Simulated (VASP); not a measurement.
All values below come from SCAN meta-GGA, VASP's PBE PAW potentials (set 64) (plane waves; VASP 6.6.1).

Input for VASP

### KPOINTS
```
Automatic
0
Gamma
9 9 9
```

### INCAR
```
! general
SYSTEM   =  AlN
PREC     =  Accurate
ENCUT    =  520
LREAL    =  F
LASPH    =  T

! electronic loop
EDIFF    =  1E-6
NELM     =  100
ALGO     =  Normal
LMIXTAU  =  T

! smearing
ISMEAR   =  0
SIGMA    =  0.05

! functional
METAGGA  =  SCAN

! ions
IBRION   =  2
NSW      =  60
ISIF     =  3
EDIFFG   =  -0.01

! output
LWAVE    =  F
LCHARG   =  F
```

File POSCAR:
```
AlN
1.0
  0.0000000000   2.1900000000   2.1900000000
  2.1900000000   0.0000000000   2.1900000000
  2.1900000000   2.1900000000   0.0000000000
Al N
1 1
Direct
  0.0000000000   0.0000000000   0.0000000000
  0.2500000000   0.2500000000   0.2500000000
```

POTCAR, in this order: Al N (PBE.64 set). Program: vasp_std.

What VASP printed:

### OSZICAR
```
       N       E                     dE             d eps       ncg     rms          rms(c)
DAV:   1     0.405064679884E+01    0.40506E+01   -0.42673E+03   560   0.860E+02
DAV:   2    -0.244352562904E+02   -0.28486E+02   -0.27851E+02   760   0.150E+02
DAV:   3    -0.249713052636E+02   -0.53605E+00   -0.53605E+00   640   0.270E+01
DAV:   4    -0.249730389554E+02   -0.17337E-02   -0.17337E-02   880   0.147E+00
DAV:   5    -0.249730416323E+02   -0.26769E-05   -0.26769E-05   624   0.446E-02    0.891E+00
DAV:   6    -0.191596904023E+02    0.58134E+01   -0.13704E+01   600   0.253E+01    0.350E+00
DAV:   7    -0.204361861250E+02   -0.12765E+01   -0.41337E-01   568   0.945E+00    0.224E+00
DAV:   8    -0.197991971196E+02    0.63699E+00   -0.49847E-01   584   0.756E+00    0.827E-01
DAV:   9    -0.202997181934E+02   -0.50052E+00   -0.42356E-01   560   0.722E+00    0.487E-01
DAV:  10    -0.203993053097E+02   -0.99587E-01   -0.67500E-02   560   0.391E+00    0.172E-01
DAV:  11    -0.204007385208E+02   -0.14332E-02   -0.34943E-02   560   0.168E+00    0.207E-01
DAV:  12    -0.203994385481E+02    0.13000E-02   -0.11590E-03   864   0.324E-01    0.133E-01
DAV:  13    -0.203982574956E+02    0.11811E-02   -0.23814E-03   568   0.514E-01    0.200E-02
DAV:  14    -0.203982056606E+02    0.51835E-04   -0.12109E-04   568   0.176E-01    0.147E-02
DAV:  15    -0.203982716906E+02   -0.66030E-04   -0.73710E-05   576   0.129E-01    0.128E-02
DAV:  16    -0.203982461536E+02    0.25537E-04   -0.83214E-05   560   0.141E-01    0.539E-03
DAV:  17    -0.203982450770E+02    0.10765E-05   -0.69748E-06   576   0.443E-02    0.262E-03
DAV:  18    -0.203982441503E+02    0.92673E-06   -0.11436E-06   592   0.174E-02
   1 F= -.20398244E+02 E0= -.20398244E+02  d E =-.203982E+02
       N       E                     dE             d eps       ncg     rms          rms(c)
DAV:   1    -0.204132598875E+02   -0.15015E-01   -0.37400E-01   560   0.574E+00    0.812E-01
DAV:   2    -0.203975318301E+02    0.15728E-01   -0.83075E-02   576   0.207E+00    0.255E-01
DAV:   3    -0.203979783137E+02   -0.44648E-03   -0.23613E-03   568   0.628E-01    0.700E-02
DAV:   4    -0.203981344657E+02   -0.15615E-03   -0.42275E-04   576   0.322E-01    0.305E-02
DAV:   5    -0.203977293746E+02    0.40509E-03   -0.80990E-04   560   0.459E-01    0.232E-02
DAV:   6    -0.203983491969E+02   -0.61982E-03   -0.43402E-04   560   0.327E-01    0.121E-02
DAV:   7    -0.203983170792E+02    0.32118E-04   -0.23502E-05   616   0.572E-02    0.957E-03
DAV:   8    -0.203983188232E+02   -0.17440E-05   -0.11426E-06   584   0.173E-02    0.373E-03
DAV:   9    -0.203983144487E+02    0.43745E-05   -0.20042E-07   312   0.465E-03    0.694E-04
DAV:  10    -0.203983161461E+02   -0.16974E-05   -0.48654E-08   288   0.297E-03    0.471E-04
DAV:  11    -0.203983156454E+02    0.50068E-06   -0.63089E-09   280   0.111E-03
   2 F= -.20398316E+02 E0= -.20398316E+02  d E =-.714951E-04
       N       E                     dE             d eps       ncg     rms          rms(c)
DAV:   1    -0.204041214530E+02   -0.58053E-02   -0.89478E-02   560   0.278E+00    0.396E-01
DAV:   2    -0.204004283552E+02    0.36931E-02   -0.20203E-02   576   0.103E+00    0.121E-01
DAV:   3    -0.204006572908E+02   -0.22894E-03   -0.57474E-04   560   0.319E-01    0.351E-02
DAV:   4    -0.204004768929E+02    0.18040E-03   -0.11764E-04   576   0.170E-01    0.136E-02
DAV:   5    -0.204005406083E+02   -0.63715E-04   -0.24009E-04   560   0.249E-01    0.114E-02
DAV:   6    -0.204005559603E+02   -0.15352E-04   -0.11309E-04   560   0.164E-01    0.619E-03
DAV:   7    -0.204005683579E+02   -0.12398E-04   -0.43376E-06   664   0.219E-02    0.442E-03
DAV:   8    -0.204005688911E+02   -0.53322E-06   -0.35855E-07   560   0.978E-03
   3 F= -.20400569E+02 E0= -.20400569E+02  d E =-.232474E-02
```

OUTCAR:
```
------------------------ aborting loop because EDIFF is reached ----------------------------------------
  FORCE on cell =-STRESS in cart. coord.  units (eV):
  Direction    XX          YY          ZZ          XY          YZ          ZX
  --------------------------------------------------------------------------------------
  Total        0.0082844      0.0082844      0.0082844      0.0000000      0.0000000      0.0000000
  in kB        0.6401493      0.6401493      0.6401493      0.0000000      0.0000000      0.0000000
  external PRESSURE =       0.6401493 kB  Pullay stress =       0.0000000 kB
  volume of cell :       20.73
      direct lattice vectors                 reciprocal lattice vectors
     0.000000000  2.180491181  2.180491181    -0.229306133  0.229306133  0.229306133
     2.180491181  0.000000000  2.180491181     0.229306133 -0.229306133  0.229306133
     2.180491181  2.180491181  0.000000000     0.229306133  0.229306133 -0.229306133
  FREE ENERGIE OF THE ION-ELECTRON SYSTEM (eV)
  ---------------------------------------------------
  free  energy   TOTEN  =       -20.4005688911 eV

  energy  without entropy=      -20.4005688911  energy(sigma->0) =      -20.40056889

 reached required accuracy - stopping structural energy minimisation
```
(Selected blocks of OUTCAR.)

**CONTCAR**
```
AlN
   1.00000000000000
     0.0000000000000000    2.1804911805746681    2.1804911805746681
     2.1804911805746681    0.0000000000000000    2.1804911805746681
     2.1804911805746681    2.1804911805746681    0.0000000000000000
  Al              N
     1     1
Direct
     0.0000000000000000    0.0000000000000000    0.0000000000000000
     0.2500000000000000    0.2500000000000000    0.2500000000000000
```

### OUTCAR
```
 val. band max:        5.7209966156   @ k =   0.0000   0.0000   0.0000

 cond. band min:       9.8404643955   @ k =   0.4444   0.4444   0.0000


 Fermi energy:         6.0010541941

 k-point     1 :       0.0000    0.0000    0.0000
  band No.  band energies     occupation
      1     -10.0974      2.00000
      2       5.7210      2.00000
      3       5.7210      2.00000
      4       5.7210      2.00000
      5      10.6334      0.00000
      6      19.2715      0.00000
      7      19.2715      0.00000
      8      19.2715      0.00000

 k-point     2 :       0.1111    0.0000    0.0000
  band No.  band energies     occupation
      1      -9.9168      2.00000
      2       4.7569      2.00000
      3       5.6573      2.00000
      4       5.6573      2.00000
      5      11.4196      0.00000
      6      18.8121      0.00000
      7      19.4312      0.00000
      8      19.4313      0.00000

 k-point     3 :       0.2222    0.0000    0.0000
  band No.  band energies     occupation
      1      -9.4124      2.00000
      2       2.9020      2.00000
      3       5.5046      2.00000
      4       5.5046      2.00000
      5      12.6980      0.00000
      6      17.9125      0.00000
      7      19.1673      0.00000
      8      19.1674      0.00000

 k-point     4 :       0.3333    0.0000    0.0000
  band No.  band energies     occupation
      1      -8.7247      2.00000
      2       1.1155      2.00000
      3       5.3443      2.00000
      4       5.3443      2.00000
      5      13.5569      0.00000
      6      17.1104      0.00000
      7      18.3141      0.00000
      8      18.3142      0.00000

 k-point     5 :       0.4444    0.0000    0.0000
  band No.  band energies     occupation
      1      -8.1703      2.00000
      2      -0.0315      2.00000
      3       5.2463      2.00000
      4       5.2463      2.00000
      5      13.9170      0.00000
      6      16.6204      0.00000
      7      17.7633      0.00000
...
```

The compound is AlN in the zinc blende structure, a metastable form; wurtzite is the usual one. This run relaxes it. Symmetry was kept, so distortions that lower it aren't found. The conduction band has its minimum at X, which the 9×9×9 mesh misses, so the printed band edges give too wide a gap.
